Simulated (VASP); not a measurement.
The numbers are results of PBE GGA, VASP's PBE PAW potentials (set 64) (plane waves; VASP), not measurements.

The input files of a VASP run:

INCAR:
```
SYSTEM = P in layer 3 of a Ge(100) film
PREC = Normal; ENCUT = 450; LREAL = Auto
LASPH = .TRUE.; SYMPREC = 1E-4
EDIFF = 1E-6; NELM = 100; NELMIN = 4
ALGO = Normal; LMAXMIX = 4
ISMEAR = 0; SIGMA = 0.05
GGA = PE
ISPIN = 2; MAGMOM = 60*0.0167; NUPDOWN = 1
LWAVE = .FALSE.; LCHARG = .FALSE.; LORBIT = 11
LVHAR = .TRUE.
DIPOL = 0.5 0.5 0.5
LDIPOL = .TRUE.; IDIPOL = 3
```

### POSCAR
```
P in layer 3 of a Ge(100) film
1
    8.1458700000     0.0000000000     0.0000000000
    0.0000000000     8.1458700000     0.0000000000
    0.0000000000     0.0000000000    31.3220000000
Ge P H
43 1 16
Direct
  0.9999743001   0.0001116693   0.2707611409
  0.2506736743   0.9998546099   0.3157681511
  0.2508859811   0.2508342458   0.3615914571
  0.9998183453   0.2505354773   0.4073205596
  0.0000406092   0.9999852071   0.4533101972
  0.2494128489   0.0000787263   0.4994827123
  0.2494707711   0.2470612311   0.5466847437
  0.0000792619   0.2478525800   0.5938659610
  0.2473574267   0.0001422078   0.6832781135
  0.2473134593   0.2498699580   0.7289632379
  0.9999273842   0.4999389740   0.2705509724
  0.2500078184   0.4998555822   0.3154144612
  0.2508295737   0.7489443876   0.3615865237
  0.9998446006   0.7493426974   0.4073381417
  0.0000725578   0.4999964943   0.4537082215
  0.2465019374   0.5000235343   0.5009947626
  0.2498171870   0.7531426063   0.5466532384
  0.9999269075   0.7527862928   0.5937902759
  0.0001995156   0.5003206226   0.6396989806
  0.2515575347   0.5000009892   0.6845859619
  0.2471292696   0.7504827301   0.7289836976
  0.4999753812   0.0000679866   0.2706217712
  0.7492861807   0.9998711995   0.3157463637
  0.7488588396   0.2507680360   0.3615594122
  0.4999702801   0.2524460772   0.4080627979
  0.4998728841   0.0000924270   0.4533558185
  0.7504891341   0.9999514979   0.4994360229
  0.7507678226   0.2469457292   0.5466674701
  0.4999696661   0.2503256971   0.5920746553
  0.5003927384   0.0000169922   0.6375574981
  0.7529415944   0.0000312007   0.6834250284
  0.7534374792   0.2498937735   0.7290594634
  0.4999629823   0.5001020788   0.2705664811
  0.7498856429   0.4998576999   0.3154335476
  0.7489680050   0.7490041821   0.3615596325
  0.5000060675   0.7477610613   0.4080795870
  0.5003682120   0.5002119273   0.4552024076
  0.7536200445   0.4999304001   0.5009153067
  0.7506981902   0.7531013732   0.5466723621
  0.5000844073   0.7497650206   0.5920982114
  0.4998599778   0.4999871915   0.6382545035
  0.7486655264   0.5001784689   0.6845012519
  0.7533993179   0.7503289678   0.7290713553
  0.0004120206   0.0004549674   0.6391653079
  0.0000019000   0.1509361176   0.2404963302
  0.9999973959   0.8489554722   0.2404813753
  0.4008350450   0.2419285050   0.7583618862
  0.0996676120   0.2497593871   0.7602503085
  0.9999822793   0.6510448725   0.2403683975
  0.9999843873   0.3490491182   0.2403827979
  0.4007776006   0.7582246203   0.7583243351
  0.0994652622   0.7502468061   0.7602602309
  0.4999766846   0.1509106450   0.2404662813
  0.4999781223   0.8489408653   0.2404340344
  0.9007811268   0.2501885666   0.7603581480
  0.5993908485   0.2414525733   0.7582437517
  0.4999824597   0.6508804603   0.2404037600
  0.4999832372   0.3489951038   0.2403817109
  0.9009491922   0.7499067746   0.7604125137
  0.5991964871   0.7587803329   0.7582333702
```

### KPOINTS
```
kpoints
0
G
  3 3 1
0 0 0
```

POTCAR, in this order: Ge P H (PBE.64 set). Program: vasp_std. Read from the step before: WAVECAR.

The resulting files:

### OUTCAR
```
 ion  position               nearest neighbor table
   1  1.000  0.000  0.271-  45 1.55  46 1.55  23 2.48   2 2.48
   2  0.251  1.000  0.316-  22 2.47   1 2.48  13 2.50   3 2.50
   3  0.251  0.251  0.362-  12 2.49   4 2.50  25 2.50   2 2.50
   4  1.000  0.251  0.407-  24 2.50   3 2.50  15 2.50   5 2.50
   5  0.000  1.000  0.453-   6 2.49  27 2.49   4 2.50  14 2.50
   6  0.249  0.000  0.499-   5 2.49  17 2.50   7 2.50  26 2.50
   7  0.249  0.247  0.547-  29 2.49   6 2.50  16 2.51   8 2.51
   8  0.000  0.248  0.594-  44 2.46  19 2.51  28 2.51   7 2.51
   9  0.247  0.000  0.683-  44 2.44  21 2.49  10 2.49  30 2.51
  10  0.247  0.250  0.729-  48 1.55  47 1.55  20 2.47   9 2.49
  11  1.000  0.500  0.271-  50 1.55  49 1.55  12 2.47  34 2.47
  12  0.250  0.500  0.315-  33 2.47  11 2.47   3 2.49  13 2.49
  13  0.251  0.749  0.362-  12 2.49  14 2.50   2 2.50  36 2.50
  14  1.000  0.749  0.407-  35 2.50  13 2.50  15 2.50   5 2.50
  15  0.000  0.500  0.454-  38 2.49  16 2.49  14 2.50   4 2.50
  16  0.247  0.500  0.501-  15 2.49   7 2.51  17 2.51  37 2.52
  17  0.250  0.753  0.547-  40 2.49   6 2.50  16 2.51  18 2.51
  18  1.000  0.753  0.594-  44 2.47  19 2.51  39 2.51  17 2.51
  19  0.000  0.500  0.640-  42 2.48  20 2.48   8 2.51  18 2.51
  20  0.252  0.500  0.685-  10 2.47  21 2.47  19 2.48  41 2.49
  21  0.247  0.750  0.729-  52 1.55  51 1.55  20 2.47   9 2.49
  22  0.500  0.000  0.271-  53 1.55  54 1.55  23 2.47   2 2.47
  23  0.749  1.000  0.316-  22 2.47   1 2.48  35 2.50  24 2.50
  24  0.749  0.251  0.362-  34 2.49  25 2.50   4 2.50  23 2.50
  25  0.500  0.252  0.408-  24 2.50   3 2.50  26 2.50  37 2.50
  26  0.500  0.000  0.453-  36 2.50  25 2.50   6 2.50  27 2.50
  27  0.750  1.000  0.499-   5 2.49  39 2.50  28 2.50  26 2.50
  28  0.751  0.247  0.547-  29 2.49  27 2.50  38 2.51   8 2.51
  29  0.500  0.250  0.592-   7 2.49  30 2.49  28 2.49  41 2.50
  30  0.500  0.000  0.638-  40 2.49  29 2.49  31 2.51   9 2.51
  31  0.753  0.000  0.683-  44 2.45  43 2.49  32 2.49  30 2.51
  32  0.753  0.250  0.729-  55 1.55  56 1.55  42 2.47  31 2.49
  33  0.500  0.500  0.271-  57 1.55  58 1.55  12 2.47  34 2.47
  34  0.750  0.500  0.315-  33 2.47  11 2.47  24 2.49  35 2.49
  35  0.749  0.749  0.362-  34 2.49  14 2.50  23 2.50  36 2.50
  36  0.500  0.748  0.408-  26 2.50  35 2.50  13 2.50  37 2.50
  37  0.500  0.500  0.455-  36 2.50  25 2.50  38 2.51  16 2.52
  38  0.754  0.500  0.501-  15 2.49  28 2.51  37 2.51  39 2.51
  39  0.751  0.753  0.547-  40 2.49  27 2.50  18 2.51  38 2.51
...
```

OSZICAR:
```
       N       E                     dE             d eps       ncg     rms          rms(c)
DAV:   1    -0.246768814073E+03   -0.24677E+03   -0.12300E-03  3856   0.231E-01    0.396E-02
DAV:   2    -0.246768722092E+03    0.91981E-04   -0.41423E-03  4136   0.424E-01    0.472E-02
DAV:   3    -0.246768128009E+03    0.59408E-03   -0.81374E-04  3592   0.199E-01    0.528E-03
DAV:   4    -0.246768130615E+03   -0.26062E-05   -0.41050E-05  3496   0.128E-02    0.345E-03
DAV:   5    -0.246768130763E+03   -0.14781E-06   -0.48058E-06  3064   0.447E-03
   1 F= -.24676813E+03 E0= -.24676653E+03  d E =-.319466E-02  mag=     1.0000
```

File OUTCAR:
```
------------------------ aborting loop because EDIFF is reached ----------------------------------------
  FORCE on cell =-STRESS in cart. coord.  units (eV):
  Direction    XX          YY          ZZ          XY          YZ          ZX
  --------------------------------------------------------------------------------------
  Total       12.2013570     12.0197626     -1.8063872     -0.0001116     -0.1464201      0.0745213
  in kB        9.4057684      9.2657811     -1.3925058     -0.0000860     -0.1128722      0.0574469
  external PRESSURE =       5.7596813 kB  Pullay stress =       0.0000000 kB
  volume of cell :     2078.38
      direct lattice vectors                 reciprocal lattice vectors
     8.145870000  0.000000000  0.000000000     0.122761596  0.000000000  0.000000000
     0.000000000  8.145870000  0.000000000     0.000000000  0.122761596  0.000000000
     0.000000000  0.000000000 31.322000000     0.000000000  0.000000000  0.031926441
 POSITION                                       TOTAL-FORCE (eV/Angst)
 -----------------------------------------------------------------------------------
      8.14566      0.00091      8.48078         0.001653     -0.024855      0.029313
      2.04196      8.14469      9.89049         0.000628      0.006852      0.023279
      2.04368      2.04326     11.32577        -0.014081     -0.016987      0.007610
      8.14439      2.04083     12.75809         0.007957      0.001804     -0.000799
      0.00033      8.14575     14.19858        -0.004310     -0.001962     -0.007119
      2.03168      0.00064     15.64480         0.010032      0.005963      0.006811
      2.03216      2.01253     17.12326        -0.027996     -0.005779     -0.003543
      0.00065      2.01897     18.60107         0.001915     -0.000198     -0.040985
      2.01494      0.00116     21.40164         0.004055      0.005006     -0.022569
      2.01458      2.03541     22.83259         0.007135     -0.026558      0.041244
      8.14528      4.07244      8.47420        -0.001530      0.017246     -0.001975
      2.03653      4.07176      9.87941         0.001891     -0.002276     -0.005538
      2.04323      6.10080     11.32561        -0.008490      0.006015      0.013672
      8.14460      6.10405     12.75865        -0.001864      0.003175     -0.000031
      0.00059      4.07291     14.21105        -0.001659     -0.003777     -0.004107
      2.00797      4.07313     15.69216         0.010825      0.005980     -0.014869
      2.03498      6.13500     17.12227        -0.047551      0.009964      0.003409
      8.14527      6.13210     18.59870         0.027838      0.011200     -0.011974
      0.00163      4.07555     20.03665         0.002426      0.010838     -0.026711
      2.04915      4.07294     21.44260         0.022139      0.020262      0.021824
      2.01308      6.11333     22.83323         0.001512     -0.001283      0.012426
      4.07273      0.00055      8.47642        -0.000431     -0.042787     -0.008731
      6.10359      8.14482      9.88981        -0.004106      0.005651      0.017809
      6.10011      2.04272     11.32476         0.006485     -0.011916      0.014016
      4.07269      2.05639     12.78134        -0.004740     -0.039379     -0.016192
      4.07190      0.00075     14.20001         0.020143     -0.008061      0.014534
      6.11339      8.14547     15.64334        -0.010100      0.003612      0.012775
      6.11566      2.01159     17.12272        -0.003632      0.002985      0.002407
      4.07269      2.03912     18.54496         0.014797      0.013216      0.014730
      4.07613      0.00014     19.96958        -0.021015      0.002201      0.006088
      6.13336      0.00025     21.40624         0.062305      0.009397     -0.041428
      6.13740      2.03560     22.83560        -0.022063     -0.002328      0.002371
      4.07263      4.07377      8.47468        -0.002166     -0.042231     -0.030606
      6.10847      4.07178      9.88001        -0.008027     -0.002342     -0.009789
      6.10100      6.10129     11.32477         0.005427      0.009631      0.009002
      4.07298      6.09116     12.78187        -0.005603      0.041999     -0.015917
      4.07593      4.07466     14.25785        -0.017293     -0.009229      0.032505
      6.13889      4.07237     15.68967         0.017542      0.007850      0.038091
      6.11509      6.13467     17.12287        -0.006239     -0.007756     -0.014287
      4.07362      6.10749     18.54570         0.015017     -0.020792      0.002436
      4.07179      4.07283     19.99141         0.027471      0.003684     -0.027557
      6.09853      4.07439     21.43995        -0.021749     -0.002466      0.047219
      6.13709      6.11208     22.83597        -0.017120     -0.012977      0.007820
      0.00336      0.00371     20.01994        -0.027366     -0.012718     -0.022858
      0.00002      1.22951      7.53283        -0.000776     -0.004130      0.004079
      8.14585      6.91548      7.53236        -0.000904      0.034085      0.024189
      3.26515      1.97072     23.75341         0.003627     -0.033045     -0.023105
      0.81188      2.03451     23.81256         0.009250      0.001339      0.006449
      8.14573      5.30333      7.52882        -0.001433     -0.010854     -0.000171
      8.14574      2.84331      7.52927        -0.001487     -0.005695     -0.015975
      3.26468      6.17640     23.75223         0.006515      0.037974     -0.017297
      0.81023      6.11141     23.81287         0.009869      0.003076      0.009205
      4.07275      1.22930      7.53188        -0.000642      0.013537     -0.016680
      4.07276      6.91536      7.53087        -0.000573      0.019364      0.004057
      7.33765      2.03800     23.81594         0.006705     -0.000831      0.023529
      4.88256      1.96684     23.74971        -0.003098     -0.028865     -0.013028
      4.07279      5.30199      7.52993        -0.000540      0.016163     -0.023869
      4.07280      2.84287      7.52924        -0.000427      0.017122     -0.002389
      7.33901      6.10864     23.81764        -0.020998      0.003392      0.004542
      4.88098      6.18093     23.74939         0.004850      0.031492     -0.017340
 -----------------------------------------------------------------------------------
    total drift:                                0.032750     -0.055660     -0.167398
  FREE ENERGIE OF THE ION-ELECTRON SYSTEM (eV)
  ---------------------------------------------------
  free  energy   TOTEN  =      -246.7681307627 eV

  energy  without entropy=     -246.7649361032  energy(sigma->0) =     -246.76653343

 total charge

# of ion       s       p       d       tot
------------------------------------------
    1        1.103   1.362   0.080   2.544
    2        1.123   1.234   0.053   2.410
    3        1.132   1.210   0.055   2.396
    4        1.134   1.206   0.054   2.395
    5        1.135   1.207   0.054   2.396
    6        1.137   1.205   0.055   2.396
    7        1.139   1.199   0.054   2.392
    8        1.149   1.152   0.058   2.360
    9        1.134   1.192   0.059   2.384
   10        1.104   1.364   0.081   2.548
   11        1.103   1.367   0.081   2.550
   12        1.123   1.239   0.054   2.416
   13        1.132   1.210   0.055   2.396
   14        1.134   1.207   0.054   2.395
   15        1.134   1.207   0.055   2.396
   16        1.140   1.191   0.053   2.384
   17        1.139   1.199   0.054   2.392
   18        1.150   1.151   0.058   2.359
   19        1.138   1.208   0.055   2.400
   20        1.124   1.243   0.055   2.422
   21        1.104   1.363   0.080   2.548
   22        1.103   1.367   0.081   2.551
   23        1.123   1.234   0.053   2.410
   24        1.132   1.210   0.055   2.397
...
```
(Selected blocks of OUTCAR.)

This is a single-point run at fixed positions. Its electronic loop converged, but forces of up to 0.075 eV/Å remain, so the geometry is not fully relaxed.

The cell is a thin slab with vacuum, built from Ge (diamond).
